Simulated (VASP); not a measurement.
# YSi2Os2 (I4/mmm) in VASP: relaxation of cell and atoms with r2SCAN

Aim: the relaxation of cell and atoms of YSi2Os2 with r2SCAN.

All numbers are computed with VASP 6.6.1; they aren't measurements. Logs are shortened: lines on timing, memory, paths and dates and some standing lists are left out, and cuts for length are marked.

### Step 1. The cell of the first run

It takes space group I4/mmm (No. 139, tetragonal). The conventional cell has a = 4.016 Å, b = 4.016 Å, c = 9.883 Å, α = 90.00°, β = 90.00°, γ = 90.00°. Y (site symmetry 4/mmm) has 10 Si at 3.10 to 3.71 Å and 8 Os at 3.18 Å and 4 Y at 4.02 Å within 4.1 Å. Si (site symmetry 4mm) has 4 Os at 2.36 Å and 1 Si at 2.47 Å and 4 Y at 3.10 Å within 3.1 Å. Os (site symmetry -4m2) has 4 Si at 2.36 Å and 4 Os at 2.84 Å and 4 Y at 3.18 Å within 3.2 Å.

### Step 2. Relaxation of cell and atoms, r2SCAN

Contents of POSCAR:

```
YSi2Os2
1.0
    0.0000000000      4.0160624700      0.0000000000
    4.0160624700      0.0000000000      0.0000000000
    2.0080307400      2.0080307400     -4.9416196300
Y Si Os
1 2 2
Direct
    0.0000000000      0.0000000000      0.0000000000
    0.3750000000      0.3750000000      0.2500000000
    0.6250000000      0.6250000000      0.7500000000
    0.7500000000      0.2500000000      0.5000000000
    0.2500000000      0.7500000000      0.5000000000
```

Contents of INCAR.step1:

```
ALGO     = Normal         # electronic algorithm
EDIFF    = 1E-4           # SCF threshold, eV
ENCUT    = 600            # plane-wave cutoff, eV
GGA      = PE             # functional
ISMEAR   = -1             # smearing method
LASPH    = True           # aspherical terms in the spheres
LCHARG   = False          # write CHGCAR
LREAL    = False          # projectors in reciprocal space
LWAVE    = True           # write WAVECAR
NELM     = 80             # most SCF steps
PREC     = Accurate       # precision mode
SIGMA    = 0.1            # smearing width, eV
```

Contents of INCAR.step2:

```
ALGO     = Normal         # electronic algorithm
EDIFF    = 1E-6           # SCF threshold, eV
EDIFFG   = -0.03          # ionic threshold
ENCUT    = 600            # plane-wave cutoff, eV
IBRION   = 2              # ionic algorithm
ISIF     = 3              # what is computed and relaxed
ISMEAR   = -1             # smearing method
ISTART   = 1            
LASPH    = True           # aspherical terms in the spheres
LCHARG   = False          # write CHGCAR
LMIXTAU  = True         
LREAL    = False          # projectors in reciprocal space
LWAVE    = False          # write WAVECAR
METAGGA  = R2SCAN         # meta-GGA
NELM     = 80             # most SCF steps
NSW      = 100            # ionic steps
PREC     = Accurate       # precision mode
SIGMA    = 0.1            # smearing width, eV
```

Contents of KPOINTS:

```
k-points
0
Gamma
  7 7 7
```

Potentials or basis: VASP PAW PBE potentials, release 64 (Y_sv, Si, Os).

Command:

```bash
$ cat potpaw_PBE.64/Y_sv/POTCAR potpaw_PBE.64/Si/POTCAR potpaw_PBE.64/Os/POTCAR > POTCAR
$ cp INCAR.step1 INCAR
$ mpirun -np 1 vasp_std > vasp.out
$ cp INCAR.step2 INCAR
$ mpirun -np 1 vasp_std > vasp.out
```

OUTCAR:

```text
EDIFF = 1E-6
   EDIFFG = -0.03
   ENCUT = 600
   IBRION = 2
   ISIF = 3
   ISMEAR = -1
   ISTART = 1
   LASPH = True
   LREAL = False
   METAGGA = R2SCAN
   NELM = 80
   NSW = 100
   PREC = Accurate

 ion  position               nearest neighbor table
   1  0.000  0.000  0.000-   2 3.10   3 3.10   3 3.10   3 3.10   2 3.10   2 3.10   3 3.10   2 3.10
                             5 3.18   4 3.18   5 3.18   4 3.18   4 3.18   5 3.18   5 3.18   4 3.18
   2  0.375  0.375  0.250-   4 2.36   5 2.36   5 2.36   4 2.36   3 2.47   1 3.10   1 3.10   1 3.10
                             1 3.10   1 3.71
   3  0.625  0.625  0.750-   4 2.36   5 2.36   5 2.36   4 2.36   2 2.47   1 3.10   1 3.10   1 3.10
                             1 3.10   1 3.71
   4  0.750  0.250  0.500-   2 2.36   3 2.36   2 2.36   3 2.36   5 2.84   5 2.84   5 2.84   5 2.84
                             1 3.18   1 3.18   1 3.18   1 3.18
   5  0.250  0.750  0.500-   2 2.36   3 2.36   2 2.36   3 2.36   4 2.84   4 2.84   4 2.84   4 2.84
                             1 3.18   1 3.18   1 3.18   1 3.18

  LATTYP: Found a body centered tetragonal cell.
 ALAT       =     4.0160624700
 C/A-ratio  =     2.4609276708

  Lattice vectors:

 A1 = (  -2.0080307400,   2.0080317300,   4.9416196300)
 A2 = (   2.0080317300,  -2.0080307400,   4.9416196300)
 A3 = (   2.0080307400,   2.0080307400,  -4.9416196300)

Analysis of symmetry for initial positions (statically):
=====================================================================
 Subroutine PRICEL returns:
 Original cell was already a primitive cell.

 Routine SETGRP: Setting up the symmetry group for a
 body centered tetragonal supercell.

 Subroutine GETGRP returns: Found 16 space group operations
 (whereof 16 operations were pure point group operations)
 out of a pool of 16 trial point group operations.

The static configuration has the point symmetry D_4h.

Analysis of symmetry for dynamics (positions and initial velocities):
=====================================================================
 Subroutine PRICEL returns:
 Original cell was already a primitive cell.

 Routine SETGRP: Setting up the symmetry group for a
 body centered tetragonal supercell.

 Subroutine GETGRP returns: Found 16 space group operations
 (whereof 16 operations were pure point group operations)
 out of a pool of 16 trial point group operations.

The dynamic configuration has the point symmetry D_4h.

 Subroutine INISYM returns: Found 16 space group operations
 (whereof 16 operations are pure point group operations),
 and found     1 'primitive' translations

----------------------------------------------------------------------------------------

                                     Primitive cell

  volume of cell :      79.7022

  direct lattice vectors                    reciprocal lattice vectors
     0.000000000  4.016062470  0.000000000     0.000000000  0.249000111  0.101181377
     4.016062470  0.000000000  0.000000000     0.249000111  0.000000000  0.101181377
     2.008030740  2.008030740 -4.941619630     0.000000000  0.000000000 -0.202362803

  length of vectors
     4.016062470  4.016062470  5.699471859     0.268772629  0.268772629  0.202362803

  position of ions in fractional coordinates (direct lattice)
     0.000000000  0.000000000  0.000000000
     0.375000000  0.375000000  0.250000000
     0.625000000  0.625000000  0.750000000
     0.750000000  0.250000000  0.500000000
     0.250000000  0.750000000  0.500000000

  ion indices of the primitive-cell ions
   primitive index   ion index
                 1           1
                 2           2
                 3           3
                 4           4
                 5           5

----------------------------------------------------------------------------------------

 KPOINTS: k-points

Automatic generation of k-mesh.
 Grid dimensions read from file:
 generate k-points for:    7    7    7

 Generating k-lattice:

  Cartesian coordinates                     Fractional coordinates (reciprocal lattice)
     0.000000000  0.035571444  0.014454482     0.142857143  0.000000000  0.000000000
     0.035571444  0.000000000  0.014454482     0.000000000  0.142857143  0.000000000
     0.000000000  0.000000000 -0.028908972     0.000000000  0.000000000  0.142857143

  Length of vectors
     0.038396090  0.038396090  0.028908972

  Shift w.r.t. Gamma in fractional coordinates (k-lattice)
     0.000000000  0.000000000  0.000000000

 Subroutine IBZKPT returns following result:
 ===========================================

 Found     40 irreducible k-points:

 Following reciprocal coordinates:
            Coordinates               Weight
  0.000000  0.000000  0.000000      1.000000
  0.142857  0.000000 -0.000000      8.000000
  0.285714  0.000000  0.000000      8.000000
  0.428571  0.000000  0.000000      8.000000
  0.142857  0.142857 -0.000000      8.000000
  0.285714  0.142857  0.000000     16.000000
[... 16 lines left out ...]
  0.285714  0.285714  0.142857      8.000000
  0.428571  0.285714  0.142857     16.000000
 [... further k-points ...]
   k-points           NKPTS =     40   k-points in BZ     NKDIM =     40   number of bands    NBANDS=     21
   number of dos      NEDOS =    301   number of ions     NIONS =      5
   total plane-waves  NPLWV =  49152
   dimension x,y,z NGX =    32 NGY =   32 NGZ =   48
   dimension x,y,z NGXF=    64 NGYF=   64 NGZF=   96
   ions per type =               1   2   2
   NGX,Y,Z   is equivalent  to a cutoff of  13.25, 13.25, 14.00 a.u.
   NGXF,Y,Z  is equivalent  to a cutoff of  26.49, 26.49, 28.00 a.u.
 SYSTEM =  unknown system
   PREC   = accura    normal or accurate (medium, high low for compatibility)
   ISTART =      1    job   : 0-new  1-cont  2-samecut
   ICHARG =      0    charge: 1-file 2-atom 10-const
   ISPIN  =      1    spin polarized calculation?
   LNONCOLLINEAR =      F non collinear calculations
   LSORBIT =      F    spin-orbit coupling
   LASPH  =      T    aspherical Exc in radial PAW
   ENCUT  =  600.0 eV  44.10 Ry    6.64 a.u.   8.02  8.02 11.38*2*pi/ulx,y,z
   NELM   =     80;   NELMIN=  2; NELMDL=  0     # of ELM steps
   EDIFF  = 0.1E-05   stopping-criterion for ELM
   LREAL  =      F    real-space projection
   EDIFFG = -.3E-01   stopping-criterion for IOM
   NSW    =    100    number of steps for IOM
   IBRION =      2    ionic relax: 0-MD 1-quasi-New 2-CG
   NFREE  =      1    steps in history (QN), initial steepest desc. (CG)
   ISIF   =      3    stress and relaxation
   ISYM   =      2    0-nonsym 1-usesym 2-fastsym
   POTIM  = 0.5000    time-step for ionic-motion
   TEBEG  =    0.0;   TEEND  =   0.0 temperature during run
   PSTRESS=    0.0 pullay stress
   NELECT =      35.0000    total number of electrons
   NUPDOWN=      -1.0000    fix difference up-down
   EMIN   =  10.00;   EMAX   =-10.00  energy-range for DOS
   EFERMI =   0.00;   METHOD = LEGACY
   ISMEAR =    -1;   SIGMA  =   0.10  broadening in eV -4-tet -1-fermi 0-gaus
   EFERMI_NEDOS =   21; number of points for ismear=-14 and -15
   IALGO  =     38    algorithm
   IMIX   =      4    mixing-type and parameters
     AMIX     =   0.40;   BMIX     =  1.00
     AMIX_MAG =   1.60;   BMIX_MAG =  1.00
  volume/ion in A,a.u.               =      15.94       107.57
  Fermi-wavevector in a.u.,A,eV,Ry     =   1.244345  2.351471 21.067182  1.548394
  Thomas-Fermi vector in A             =   2.378616
   LORBIT       =      0    0 simple, 1 ext, 2 COOP (PROOUT), +10 PAW based schemes
   METAGGA = R2SCAN    functional components
   LHFCALC =     F    Hartree Fock is set to
   AEXX    =    0.0000 exact exchange contribution
   IVDW    =     0    specifies the selected vdW correction
   LEPSILON=     F    determine dielectric tensor
   LRPA    =     F    only Hartree local field effects (RPA)
 conjugate gradient relaxation of ions
 non-spin polarized calculation
  energy-cutoff  :      600.00
  volume of cell :       79.70
 maximum number of plane-waves:      2679
   NGX = 17   NGY = 17   NGZ = 23

--------------------------------------- Ionic step        1  -------------------------------------------

 number of electron      34.9999999 magnetization

 Free energy of the ion-electron system (eV)
  ---------------------------------------------------
  ext. energy  EPLUGINS =         0.00000000
  ---------------------------------------------------
  free energy    TOTEN  =      -147.66337837 eV

  energy without entropy =     -147.56598023  energy(sigma->0) =     -147.61467930

------------------------ aborting loop because EDIFF is reached ----------------------------------------

  FORCE on cell =-STRESS in cart. coord.  units (eV):
  Direction    XX          YY          ZZ          XY          YZ          ZX
  --------------------------------------------------------------------------------------
  -------------------------------------------------------------------------------------
  Total        6.9720817      6.9720817      1.7564468      0.0000000      0.0000002      0.0000002
  in kB      140.1531355    140.1531355     35.3081806      0.0000000      0.0000035      0.0000035
  external PRESSURE =     105.2048172 kB  Pullay stress =       0.0000000 kB
[... 219 lines left out ...]
  energy  without entropy=     -147.8024808649  energy(sigma->0) =     -147.84439876

--------------------------------------- Ionic step        7  -------------------------------------------

 number of electron      35.0000001 magnetization

 Free energy of the ion-electron system (eV)
  ---------------------------------------------------
  ext. energy  EPLUGINS =         0.00000000
  ---------------------------------------------------
  free energy    TOTEN  =      -147.89182128 eV

  energy without entropy =     -147.81053137  energy(sigma->0) =     -147.85117633

 E-fermi :   7.2963     XC(G=0): -12.6119

 val. band max:        7.2948218116   @ k =   0.1429   0.1429  -0.0000
 cond. band min:       7.3064468296   @ k =   0.4286   0.4286   0.1429
 fundamental gap:      0.0116250180
 Fermi energy:         7.2962712114

 k-point     1 :       0.0000    0.0000    0.0000
  band No.  band energies     occupation
      1     -36.6186      2.00000
      2     -15.9891      2.00000
      3     -15.9891      2.00000
      4     -15.9046      2.00000
      5      -4.4632      2.00000
      6      -0.9449      2.00000
[... 550 lines left out ...]
      5      -2.5217      2.00000
      6      -0.7698      2.00000
[... 13 lines left out ...]
     20       9.8654      0.00000
     21      10.0464      0.00000

 [... further k-points ...]

------------------------ aborting loop because EDIFF is reached ----------------------------------------

  FORCE on cell =-STRESS in cart. coord.  units (eV):
  Direction    XX          YY          ZZ          XY          YZ          ZX
  --------------------------------------------------------------------------------------
  -------------------------------------------------------------------------------------
  Total        0.0477269      0.0477269      0.1482172      0.0000000      0.0000000      0.0000000
  in kB        0.9151816      0.9151816      2.8421193      0.0000000      0.0000003      0.0000003
  external PRESSURE =       1.5574942 kB  Pullay stress =       0.0000000 kB
[... 20 lines left out ...]
  FREE ENERGIE OF THE ION-ELECTRON SYSTEM (eV)
  ---------------------------------------------------
  free  energy   TOTEN  =      -147.8918212793 eV

  energy  without entropy=     -147.8105313723  energy(sigma->0) =     -147.85117633

 reached required accuracy - stopping structural energy minimisation
```

It took 12 min on 1 thread of Intel Xeon 6975P-C (Granite Rapids), shared host; peak memory 0.31 GiB.

What came out:

```
Free energy                           : -147.8918 eV
Relaxed volume                        : 16.71 Å³/atom
Relaxed cell                          : a = 4.175 Å, b = 4.175 Å, c = 5.629 Å, α = 68.23°, β = 68.23°, γ = 90.00°
Space group after relaxing (to 0.1 Å) : I4/mmm (No. 139)
Energy gained by relaxing             : 45.7 meV/atom
Ionic steps                           : 7
Pressure after relaxing               : 0.2 GPa
Band gap on the k mesh                : zero (an odd number of electrons rules out a gap without spin polarisation)
```

Forces in eV/Å, atoms in the order of the input:
```
Y    0.000  0.000  0.000
Si   0.000  0.000 -0.003
Si   0.000  0.000  0.003
Os   0.000  0.000  0.000
Os   0.000  0.000  0.000
```

Stress tensor (GPa, compression positive):
```
0.09 0.00 0.00
0.00 0.09 0.00
0.00 0.00 0.28
```

The path:
```
step  energy change (eV)  largest force (eV/Å)  pressure (GPa)  volume (Å³)
   1              0.0000                0.3770           10.52        79.70
   2              0.4151                1.7417          -17.76        92.32
   3             -0.1509                0.5000           -1.41        83.76
   4             -0.1511                0.4739           -1.05        83.62
   5             -0.2061                0.3797           -0.38        83.43
   6             -0.2229                0.2843            0.29        83.21
   7             -0.2284                0.0026            0.16        83.55
```

Final structure:
```
Y Si Os
1.0
     0.00000    4.17530    0.00000
     4.17530    0.00000    0.00000
     2.08765    2.08765   -4.79282
Y Si Os
1 2 2
Cartesian
  0.0000 4.1753 0.0000
  2.0877 2.0877 -1.2436
  4.1753 4.1753 -3.5492
  2.0877 4.1753 -2.3964
  4.1753 2.0877 -2.3964
```

Levels at points of the mesh, in eV from the Fermi level:
| k point | band 13 | band 14 | band 15 | band 16 | band 17 | band 18 | band 19 | band 20 | band 21 |
| --- | --- | --- | --- | --- | --- | --- | --- | --- | --- |
| (0.00, 0.00, 0.00) | -2.04 | -1.15 | -0.81 | -0.44 | -0.44 | -0.19 | 0.31 | 2.49 | 3.38 |

Caveat: the PAW data sets were made with another functional, which shifts forces and pressure a little; spin-orbit coupling is left out, which moves the levels of the heavy elements.
